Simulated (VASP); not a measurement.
These are PBE GGA with D3 dispersion (zero damping), VASP's PBE PAW potentials (set 64) (plane waves; VASP) values and carry that method's errors.

A VASP calculation is set up with these files.

File KPOINTS:
```
Automatic
0
gamma
 7 7 4
```

**INCAR**
```
! general
SYSTEM  = ZrSe2
PREC    = Accurate
ENCUT   = 520   ! plane-wave cut-off (eV)
LREAL   = .FALSE.
LASPH   = .TRUE.

! electronic loop
EDIFF   = 1E-7
NELM    = 100   ! most electronic steps
ALGO    = Normal
LMAXMIX = 4   ! l cut-off of mixed one-centre charges

! smearing
ISMEAR  = 0   ! Gaussian
SIGMA   = 0.05   ! width (eV)

! functional
GGA     = PE   ! PBE
IVDW    = 11   ! D3, zero damping

! ions
IBRION  = 2   ! conjugate gradients
NSW     = 30
ISIF    = 4   ! ions and shape, fixed volume
EDIFFG  = -0.01

! output
LWAVE   = .FALSE.
LCHARG  = .FALSE.
```

### POSCAR
```
ZrSe2
1
    1.9100417481    -3.3082895846     0.0000000000
    1.9100417481     3.3082895846     0.0000000000
    0.0000000000     0.0000000000     6.2456025636
Zr Se
1 2
Direct
  0.0000000000   0.0000000000   0.0000000000
  0.3333330000   0.6666670000   0.2560475988
  0.6666670000   0.3333330000   0.7439524012
```

POTCAR, in this order: Zr_sv Se (PBE.64 set). Program: vasp_std.

The run wrote:

File OSZICAR:
```
       N       E                     dE             d eps       ncg     rms          rms(c)
DAV:   1     0.170728904751E+03    0.17073E+03   -0.11806E+04   896   0.136E+03
DAV:   2    -0.114181508701E+02   -0.18215E+03   -0.18023E+03  1160   0.301E+02
DAV:   3    -0.211120824476E+02   -0.96939E+01   -0.96809E+01  1576   0.650E+01
DAV:   4    -0.212901692804E+02   -0.17809E+00   -0.17805E+00  1184   0.815E+00
DAV:   5    -0.212954871912E+02   -0.53179E-02   -0.53178E-02  1408   0.964E-01    0.127E+01
DAV:   6    -0.196219987632E+02    0.16735E+01   -0.84556E+00  1080   0.148E+01    0.515E+00
DAV:   7    -0.195670045868E+02    0.54994E-01   -0.50770E-01  1200   0.423E+00    0.249E+00
DAV:   8    -0.195636833644E+02    0.33212E-02   -0.96081E-02  1216   0.198E+00    0.518E-01
DAV:   9    -0.195653806630E+02   -0.16973E-02   -0.89989E-03  1216   0.736E-01    0.226E-01
DAV:  10    -0.195656871240E+02   -0.30646E-03   -0.96909E-04  1392   0.262E-01    0.742E-02
DAV:  11    -0.195656787963E+02    0.83277E-05   -0.54791E-05  1128   0.482E-02    0.235E-02
DAV:  12    -0.195656903048E+02   -0.11509E-04   -0.32586E-05  1144   0.364E-02    0.790E-03
DAV:  13    -0.195656918168E+02   -0.15120E-05   -0.18542E-06  1184   0.887E-03    0.283E-03
DAV:  14    -0.195656919736E+02   -0.15673E-06   -0.57215E-07  1144   0.466E-03    0.521E-04
DAV:  15    -0.195656920049E+02   -0.31374E-07   -0.42706E-08   856   0.133E-03
   1 F= -.20297530E+02 E0= -.20297530E+02  d E =-.202975E+02
       N       E                     dE             d eps       ncg     rms          rms(c)
DAV:   1    -0.195723817919E+02   -0.66898E-02   -0.44044E-01   896   0.360E+00    0.365E-01
DAV:   2    -0.195731275751E+02   -0.74578E-03   -0.18549E-02  1016   0.729E-01    0.145E-01
DAV:   3    -0.195730330384E+02    0.94537E-04   -0.40672E-04  1320   0.129E-01    0.893E-02
DAV:   4    -0.195730132347E+02    0.19804E-04   -0.22001E-04  1096   0.903E-02    0.140E-02
DAV:   5    -0.195730117761E+02    0.14586E-05   -0.19073E-05  1064   0.265E-02    0.779E-03
DAV:   6    -0.195730121800E+02   -0.40392E-06   -0.52600E-06  1048   0.130E-02    0.478E-03
DAV:   7    -0.195730123235E+02   -0.14346E-06   -0.72836E-07  1072   0.529E-03    0.981E-04
DAV:   8    -0.195730123072E+02    0.16302E-07   -0.62913E-08   528   0.173E-03
   2 F= -.20304406E+02 E0= -.20304406E+02  d E =-.687585E-02
       N       E                     dE             d eps       ncg     rms          rms(c)
DAV:   1    -0.195761498935E+02   -0.31376E-02   -0.66787E-01   896   0.443E+00    0.457E-01
DAV:   2    -0.195772523646E+02   -0.11025E-02   -0.27993E-02  1016   0.897E-01    0.183E-01
DAV:   3    -0.195771042396E+02    0.14812E-03   -0.62719E-04  1296   0.159E-01    0.112E-01
DAV:   4    -0.195770725972E+02    0.31642E-04   -0.33676E-04  1072   0.112E-01    0.173E-02
DAV:   5    -0.195770702777E+02    0.23195E-05   -0.28891E-05  1064   0.327E-02    0.961E-03
DAV:   6    -0.195770707284E+02   -0.45070E-06   -0.78928E-06  1056   0.159E-02    0.584E-03
DAV:   7    -0.195770708774E+02   -0.14902E-06   -0.10977E-06  1088   0.648E-03    0.121E-03
DAV:   8    -0.195770708590E+02    0.18481E-07   -0.93220E-08   520   0.214E-03
   3 F= -.20307700E+02 E0= -.20307700E+02  d E =-.101702E-01
       N       E                     dE             d eps       ncg     rms          rms(c)
DAV:   1    -0.195771417879E+02   -0.70910E-04   -0.31566E-03   896   0.304E-01    0.308E-02
DAV:   2    -0.195771469650E+02   -0.51771E-05   -0.13101E-04  1016   0.615E-02    0.125E-02
DAV:   3    -0.195771465901E+02    0.37489E-06   -0.30750E-06  1280   0.110E-02    0.762E-03
DAV:   4    -0.195771468027E+02   -0.21254E-06   -0.14753E-06  1072   0.743E-03    0.118E-03
DAV:   5    -0.195771468345E+02   -0.31811E-07   -0.11970E-07   576   0.216E-03
   4 F= -.20307715E+02 E0= -.20307715E+02  d E =-.101846E-01
       N       E                     dE             d eps       ncg     rms          rms(c)
DAV:   1    -0.195856137159E+02   -0.84669E-02   -0.35192E-01   896   0.461E+00    0.412E-01
DAV:   2    -0.195808052404E+02    0.48085E-02   -0.21918E-02  1056   0.913E-01    0.203E-01
DAV:   3    -0.195800119098E+02    0.79333E-03   -0.16852E-03  1176   0.281E-01    0.875E-02
DAV:   4    -0.195798468160E+02    0.16509E-03   -0.49837E-04  1240   0.162E-01    0.274E-02
DAV:   5    -0.195798507830E+02   -0.39670E-05   -0.73912E-05  1128   0.507E-02    0.123E-02
DAV:   6    -0.195798498238E+02    0.95925E-06   -0.81968E-06  1144   0.161E-02    0.633E-03
DAV:   7    -0.195798503179E+02   -0.49412E-06   -0.28839E-06  1168   0.997E-03    0.148E-03
DAV:   8    -0.195798504125E+02   -0.94626E-07   -0.17624E-07   632   0.293E-03
   5 F= -.20309242E+02 E0= -.20309242E+02  d E =-.152764E-02
       N       E                     dE             d eps       ncg     rms          rms(c)
DAV:   1    -0.195839430111E+02   -0.40927E-02   -0.17509E-01   896   0.325E+00    0.290E-01
DAV:   2    -0.195815365655E+02    0.24064E-02   -0.10972E-02  1056   0.650E-01    0.143E-01
DAV:   3    -0.195811416254E+02    0.39494E-03   -0.83939E-04  1168   0.199E-01    0.618E-02
DAV:   4    -0.195810586256E+02    0.83000E-04   -0.24992E-04  1240   0.114E-01    0.194E-02
DAV:   5    -0.195810607081E+02   -0.20825E-05   -0.36775E-05  1128   0.358E-02    0.867E-03
DAV:   6    -0.195810602644E+02    0.44368E-06   -0.40856E-06  1144   0.114E-02    0.448E-03
DAV:   7    -0.195810605178E+02   -0.25337E-06   -0.14449E-06  1168   0.709E-03    0.105E-03
DAV:   8    -0.195810605702E+02   -0.52395E-07   -0.84990E-08   488   0.207E-03
   6 F= -.20309605E+02 E0= -.20309605E+02  d E =-.188996E-02
```

### OUTCAR
```
------------------------ aborting loop because EDIFF is reached ----------------------------------------
 Edisp (eV)   -0.72854
  FORCE on cell =-STRESS in cart. coord.  units (eV):
  Direction    XX          YY          ZZ          XY          YZ          ZX
  --------------------------------------------------------------------------------------
  Total      -0.32629    -0.32629    -0.32214    -0.00000     0.00000     0.00000
  in kB      -6.62314    -6.62314    -6.53887    -0.00000     0.00000     0.00000
  external pressure =       -6.60 kB  Pullay stress =        0.00 kB
  volume of cell :       78.93
      direct lattice vectors                 reciprocal lattice vectors
     1.897613929 -3.286763937 -0.000000000     0.263488791 -0.152125315  0.000000000
     1.897613929  3.286763937 -0.000000000     0.263488791  0.152125315  0.000000000
    -0.000000000 -0.000000000  6.327677686     0.000000000 -0.000000000  0.158035862
  FREE ENERGIE OF THE ION-ELECTRON SYSTEM (eV)
  ---------------------------------------------------
  free  energy   TOTEN  =       -20.3096045545 eV

  energy  without entropy=      -20.3096045543  energy(sigma->0) =      -20.30960455

 reached required accuracy - stopping structural energy minimisation
```
(Selected blocks of OUTCAR.)

File CONTCAR:
```
ZrSe2
   1.00000000000000
     1.8976139291796095   -3.2867639371276001   -0.0000000000000000
     1.8976139291796095    3.2867639371276001   -0.0000000000000000
    -0.0000000000000000   -0.0000000000000000    6.3276776858924766
  Zr              Se
     1     2
Direct
     0.0000000000000000    0.0000000000000000    1.0000000000000000
     0.3333330000000032    0.6666669999999968    0.2501178905134545
     0.6666669999999968    0.3333330000000032    0.7498821094865454
```

The compound is ZrSe2 in the 1T layered structure. This cell is one point of a volume scan, at 1.03 of the reference volume. Symmetry was kept, so distortions that lower it aren't found.
